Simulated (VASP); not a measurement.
# Sn2SeS (R-3m) in VASP: single point with PBE

Aim: the single point of Sn2SeS with PBE.

All numbers are computed with VASP 6.6.1; they aren't measurements. Logs are shortened: lines on timing, memory, paths and dates and some standing lists are left out, and cuts for length are marked.

## 1. The cell of the first run

It takes space group R-3m (No. 166, trigonal). Conventional cell: a = 4.213 Å, b = 4.213 Å, c = 20.614 Å, α = 90.00°, β = 90.00°, γ = 120.00°. Within 3.9 Å of Sn (site symmetry 3m) lie 3 S at 2.94 Å and 3 Se at 3.02 Å. Within 4.0 Å of Se (site symmetry -3m) lie 6 Sn at 3.02 Å. Within 3.9 Å of S (site symmetry -3m) lie 6 Sn at 2.94 Å.

## 2. Single point, PBE

File INCAR:

```
  ALGO = Normal
  EDIFF = 1E-6
  ENCUT = 500
  GGA = PE
  GGA_COMPAT = False
  ISIF = 2
  ISMEAR = 0
  LASPH = True
  LCHARG = False
  LREAL = False
  LWAVE = False
  NBANDS = 28
  NELM = 120
  PREC = Accurate
  SIGMA = 0.02
```

File KPOINTS:

```
k-points
0
Gamma
  12 12 12
```

File POSCAR:

```
Sn2SeS
1.0
    2.1063352077      1.2160931825      6.8714408888
   -2.1063352077      1.2160931825      6.8714408888
    0.0000000000     -2.4321864150      6.8714408799
Sn Se S
2 1 1
Direct
    0.7466194104      0.7466194104      0.7466194104
    0.2533805896      0.2533805896      0.2533805896
    0.5000000000      0.5000000000      0.5000000000
    0.0000000000      0.0000000000      0.0000000000
```

Potentials or basis: VASP PAW PBE potentials, release 64 (Sn_d, Se, S).

Command:

```sh
> cat potpaw_PBE.64/Sn_d/POTCAR potpaw_PBE.64/Se/POTCAR potpaw_PBE.64/S/POTCAR > POTCAR
> mpirun -np 1 vasp_std > vasp.out
```

OUTCAR:

```text
EDIFF = 1E-6
   ENCUT = 500
   GGA = PE
   ISIF = 2
   ISMEAR = 0
   LASPH = True
   LREAL = False
   NELM = 120
   PREC = Accurate

 ion  position               nearest neighbor table
   1  0.747  0.747  0.747-   4 2.94   4 2.94   4 2.94   3 3.02   3 3.02   3 3.02
   2  0.253  0.253  0.253-   4 2.94   4 2.94   4 2.94   3 3.02   3 3.02   3 3.02
   3  0.500  0.500  0.500-   2 3.02   1 3.02   2 3.02   2 3.02   1 3.02   1 3.02
   4  0.000  0.000  0.000-   1 2.94   2 2.94   1 2.94   1 2.94   2 2.94   2 2.94

  LATTYP: Found a trigonal (rhomboedric) cell.
 ALAT       =     7.2891858615
 COS(alpha) =     0.8329959814

  Lattice vectors:

 A1 = (   2.1063352077,   1.2160931825,   6.8714408888)
 A2 = (  -2.1063352077,   1.2160931825,   6.8714408888)
 A3 = (   0.0000000000,  -2.4321864150,   6.8714408799)

Analysis of symmetry for initial positions (statically):
=====================================================================
 Subroutine PRICEL returns:
 Original cell was already a primitive cell.

 Routine SETGRP: Setting up the symmetry group for a
 trigonal (rhombohedral) supercell.

 Subroutine GETGRP returns: Found 12 space group operations
 (whereof 12 operations were pure point group operations)
 out of a pool of 12 trial point group operations.

The static configuration has the point symmetry D_3d.

Analysis of symmetry for dynamics (positions and initial velocities):
=====================================================================
 Subroutine PRICEL returns:
 Original cell was already a primitive cell.

 Routine SETGRP: Setting up the symmetry group for a
 trigonal (rhombohedral) supercell.

 Subroutine GETGRP returns: Found 12 space group operations
 (whereof 12 operations were pure point group operations)
 out of a pool of 12 trial point group operations.

The dynamic configuration has the point symmetry D_3d.

 Subroutine INISYM returns: Found 12 space group operations
 (whereof 12 operations are pure point group operations),
 and found     1 'primitive' translations

----------------------------------------------------------------------------------------

                                     Primitive cell

  volume of cell :     105.6072

  direct lattice vectors                    reciprocal lattice vectors
     2.106335208  1.216093183  6.871440889     0.237379121  0.137050899  0.048509962
    -2.106335208  1.216093183  6.871440889    -0.237379121  0.137050899  0.048509962
     0.000000000 -2.432186415  6.871440880     0.000000000 -0.274101799  0.048509961

  length of vectors
     7.289185862  7.289185862  7.289185861     0.278361298  0.278361298  0.278361298

  position of ions in fractional coordinates (direct lattice)
     0.746619410  0.746619410  0.746619410
     0.253380590  0.253380590  0.253380590
     0.500000000  0.500000000  0.500000000
     0.000000000  0.000000000  0.000000000

  ion indices of the primitive-cell ions
   primitive index   ion index
                 1           1
                 2           2
                 3           3
                 4           4

----------------------------------------------------------------------------------------

 KPOINTS: k-points

Automatic generation of k-mesh.
 Grid dimensions read from file:
 generate k-points for:   12   12   12

 Generating k-lattice:

  Cartesian coordinates                     Fractional coordinates (reciprocal lattice)
     0.019781593  0.011420908  0.004042497     0.083333333  0.000000000  0.000000000
    -0.019781593  0.011420908  0.004042497     0.000000000  0.083333333  0.000000000
     0.000000000 -0.022841817  0.004042497     0.000000000  0.000000000  0.083333333

  Length of vectors
     0.023196775  0.023196775  0.023196775

  Shift w.r.t. Gamma in fractional coordinates (k-lattice)
     0.000000000  0.000000000  0.000000000

 Subroutine IBZKPT returns following result:
 ===========================================

 Found    189 irreducible k-points:

 Following reciprocal coordinates:
            Coordinates               Weight
  0.000000  0.000000  0.000000      1.000000
  0.083333  0.000000  0.000000      6.000000
  0.166667  0.000000 -0.000000      6.000000
  0.250000  0.000000  0.000000      6.000000
  0.333333  0.000000 -0.000000      6.000000
  0.416667  0.000000  0.000000      6.000000
[... 16 lines left out ...]
  0.500000  0.166667  0.000000     12.000000
 -0.416667  0.166667 -0.000000     12.000000
 [... further k-points ...]
   k-points           NKPTS =    189   k-points in BZ     NKDIM =    189   number of bands    NBANDS=     28
   number of dos      NEDOS =    301   number of ions     NIONS =      4
   total plane-waves  NPLWV = 157464
   dimension x,y,z NGX =    54 NGY =   54 NGZ =   54
   dimension x,y,z NGXF=   108 NGYF=  108 NGZF=  108
   ions per type =               2   1   1
   NGX,Y,Z   is equivalent  to a cutoff of  12.32, 12.32, 12.32 a.u.
   NGXF,Y,Z  is equivalent  to a cutoff of  24.63, 24.63, 24.63 a.u.
 SYSTEM =  unknown system
   PREC   = accura    normal or accurate (medium, high low for compatibility)
   ISTART =      0    job   : 0-new  1-cont  2-samecut
   ICHARG =      2    charge: 1-file 2-atom 10-const
   ISPIN  =      1    spin polarized calculation?
   LNONCOLLINEAR =      F non collinear calculations
   LSORBIT =      F    spin-orbit coupling
   LASPH  =      T    aspherical Exc in radial PAW
   ENCUT  =  500.0 eV  36.75 Ry    6.06 a.u.  13.29 13.29 13.29*2*pi/ulx,y,z
   NELM   =    120;   NELMIN=  2; NELMDL= -5     # of ELM steps
   EDIFF  = 0.1E-05   stopping-criterion for ELM
   LREAL  =      F    real-space projection
   EDIFFG = 0.1E-04   stopping-criterion for IOM
   NSW    =      0    number of steps for IOM
   IBRION =     -1    ionic relax: 0-MD 1-quasi-New 2-CG
   NFREE  =      0    steps in history (QN), initial steepest desc. (CG)
   ISIF   =      2    stress and relaxation
   ISYM   =      2    0-nonsym 1-usesym 2-fastsym
   POTIM  = 0.5000    time-step for ionic-motion
   TEBEG  =    0.0;   TEEND  =   0.0 temperature during run
   PSTRESS=    0.0 pullay stress
   NELECT =      40.0000    total number of electrons
   NUPDOWN=      -1.0000    fix difference up-down
   EMIN   =  10.00;   EMAX   =-10.00  energy-range for DOS
   EFERMI =   0.00;   METHOD = LEGACY
   ISMEAR =     0;   SIGMA  =   0.02  broadening in eV -4-tet -1-fermi 0-gaus
   EFERMI_NEDOS =   21; number of points for ismear=-14 and -15
   IALGO  =     38    algorithm
   IMIX   =      4    mixing-type and parameters
     AMIX     =   0.40;   BMIX     =  1.00
     AMIX_MAG =   1.60;   BMIX_MAG =  1.00
  volume/ion in A,a.u.               =      26.40       178.17
  Fermi-wavevector in a.u.,A,eV,Ry     =   1.184487  2.238356 19.089108  1.403010
  Thomas-Fermi vector in A             =   2.320700
   LORBIT       =      0    0 simple, 1 ext, 2 COOP (PROOUT), +10 PAW based schemes
   GGA     = PE    functional components
   LHFCALC =     F    Hartree Fock is set to
   AEXX    =    0.0000 exact exchange contribution
   IVDW    =     0    specifies the selected vdW correction
   LEPSILON=     F    determine dielectric tensor
   LRPA    =     F    only Hartree local field effects (RPA)
 non-spin polarized calculation
 Gauss-broadening in eV      SIGMA  =   0.02
  energy-cutoff  :      500.00
  volume of cell :      105.61
 maximum number of plane-waves:      2713
 NGX is ok and might be reduce to    54
   NGX = 27   NGY = 27   NGZ = 27

 number of electron      40.0000005 magnetization

 Free energy of the ion-electron system (eV)
  ---------------------------------------------------
  ext. energy  EPLUGINS =         0.00000000
  ---------------------------------------------------
  free energy    TOTEN  =       -16.97618600 eV

  energy without entropy =      -16.97618600  energy(sigma->0) =      -16.97618600

 E-fermi :   5.9875     XC(G=0):  -9.6030

 val. band max:        5.8967574056   @ k =  -0.4167  -0.4167   0.0833
 cond. band min:       6.1309635389   @ k =  -0.4167  -0.4167   0.0833
 fundamental gap:      0.2342061334
 Fermi energy:         5.9875112712

 k-point     1 :       0.0000    0.0000    0.0000
  band No.  band energies     occupation
      1     -15.8185      2.00000
      2     -15.8185      2.00000
      3     -15.8152      2.00000
      4     -15.8152      2.00000
      5     -15.8146      2.00000
      6     -15.8123      2.00000
[... 20 lines left out ...]
     27      11.7713      0.00000
     28      11.7748      0.00000

 k-point     2 :       0.0833    0.0000    0.0000
  band No.  band energies     occupation
      1     -15.8192      2.00000
      2     -15.8174      2.00000
      3     -15.8154      2.00000
      4     -15.8145      2.00000
      5     -15.8140      2.00000
      6     -15.8116      2.00000
[... 20 lines left out ...]
     27      11.5696      0.00000
     28      12.0708      0.00000

 k-point     3 :       0.1667    0.0000   -0.0000
  band No.  band energies     occupation
      1     -15.8213      2.00000
      2     -15.8158      2.00000
      3     -15.8146      2.00000
      4     -15.8129      2.00000
      5     -15.8129      2.00000
      6     -15.8106      2.00000
[... 20 lines left out ...]
     27      11.2444      0.00000
     28      12.7131      0.00000

 k-point     4 :       0.2500    0.0000    0.0000
  band No.  band energies     occupation
      1     -15.8241      2.00000
      2     -15.8163      2.00000
      3     -15.8152      2.00000
      4     -15.8123      2.00000
      5     -15.8105      2.00000
      6     -15.8088      2.00000
[... 20 lines left out ...]
     27      11.0342      0.00000
     28      12.9752      0.00000

 k-point     5 :       0.3333    0.0000   -0.0000
  band No.  band energies     occupation
      1     -15.8267      2.00000
      2     -15.8192      2.00000
      3     -15.8164      2.00000
      4     -15.8117      2.00000
      5     -15.8094      2.00000
      6     -15.8076      2.00000
[... 20 lines left out ...]
     27      10.9883      0.00000
     28      12.3262      0.00000

 k-point     6 :       0.4167    0.0000    0.0000
  band No.  band energies     occupation
      1     -15.8281      2.00000
      2     -15.8229      2.00000
      3     -15.8164      2.00000
      4     -15.8115      2.00000
      5     -15.8113      2.00000
      6     -15.8065      2.00000
[... 463 lines left out ...]
      5     -15.8119      2.00000
      6     -15.8102      2.00000
[... 20 lines left out ...]
     27      11.5573      0.00000
     28      12.4100      0.00000

 k-point    22 :       0.4167    0.1667    0.0000
  band No.  band energies     occupation
      1     -15.8264      2.00000
      2     -15.8200      2.00000
      3     -15.8151      2.00000
      4     -15.8120      2.00000
      5     -15.8104      2.00000
      6     -15.8093      2.00000
[... 20 lines left out ...]
     27      11.6259      0.00000
     28      12.7994      0.00000

 k-point    23 :       0.5000    0.1667    0.0000
  band No.  band energies     occupation
      1     -15.8266      2.00000
      2     -15.8231      2.00000
      3     -15.8150      2.00000
      4     -15.8123      2.00000
      5     -15.8097      2.00000
      6     -15.8068      2.00000
[... 20 lines left out ...]
     27      11.8507      0.00000
     28      13.0792      0.00000

 k-point    24 :      -0.4167    0.1667   -0.0000
  band No.  band energies     occupation
      1     -15.8279      2.00000
      2     -15.8230      2.00000
      3     -15.8145      2.00000
      4     -15.8127      2.00000
      5     -15.8098      2.00000
      6     -15.8066      2.00000
[... 20 lines left out ...]
     27      12.1309      0.00000
     28      12.7868      0.00000

 [... further k-points ...]
[... 5 lines left out ...]
  --------------------------------------------------------------------------------------
  -------------------------------------------------------------------------------------
  Total       -0.0142311     -0.0142311     -0.0157393      0.0000000      0.0000000      0.0000000
  in kB       -0.2159021     -0.2159021     -0.2387833      0.0000000      0.0000000      0.0000000
  external PRESSURE =      -0.2235291 kB  Pullay stress =       0.0000000 kB

 VOLUME and BASIS-vectors are now :
 -----------------------------------------------------------------------------
  energy-cutoff  :      500.00
  volume of cell :      105.61
      direct lattice vectors                 reciprocal lattice vectors
     2.106335208  1.216093183  6.871440889     0.237379121  0.137050899  0.048509962
    -2.106335208  1.216093183  6.871440889    -0.237379121  0.137050899  0.048509962
     0.000000000 -2.432186415  6.871440880     0.000000000 -0.274101799  0.048509961

 POSITION                                       TOTAL-FORCE (eV/Angst)
 -----------------------------------------------------------------------------------
      0.00000     -0.00000     15.39105         0.000000      0.000000     -0.001958
      0.00000     -0.00000      5.22327         0.000000     -0.000000      0.001958
      0.00000     -0.00000     10.30716        -0.000000      0.000000      0.000000
      0.00000      0.00000      0.00000         0.000000      0.000000      0.000000
 -----------------------------------------------------------------------------------
    total drift:                               -0.000000     -0.000000      0.000000

  FREE ENERGIE OF THE ION-ELECTRON SYSTEM (eV)
  ---------------------------------------------------
  free  energy   TOTEN  =       -16.9761860026 eV

  energy  without entropy=      -16.9761860026  energy(sigma->0) =      -16.97618600
```

It took 30 min on 1 thread of Intel Xeon 8259CL, shared host; peak memory 0.76 GiB.

Results:

```yaml
Free_energy: -16.9762 eV
Pressure: 0.0 GPa
Band_gap_on_the_k_mesh: 0.23 eV
```

Levels at points of the mesh, in eV from the valence-band top:
```csv
k point,band 16,band 17,band 18,band 19,band 20,band 21,band 22,band 23,band 24,band 25
"(0.00, 0.00, 0.00)",-2.57,-2.39,-1.97,-1.97,-0.06,0.45,1.27,1.27,4.39,4.39
"(0.50, 0.00, 0.00)",-4.05,-3.36,-2.93,-2.24,-2.24,2.50,2.60,3.15,3.26,3.73
"(0.50, 0.50, 0.00)",-3.79,-3.76,-2.16,-2.13,-0.06,0.44,1.29,1.29,3.05,5.17
"(0.50, 0.50, 0.50)",-2.57,-2.04,-2.04,-1.17,-1.13,2.11,2.15,2.35,2.35,2.58
```

Caveat: semilocal functionals underestimate gaps, and a narrow one can read as zero; spin-orbit coupling is left out, which moves the levels of the heavy elements. A k mesh can miss the band edges.
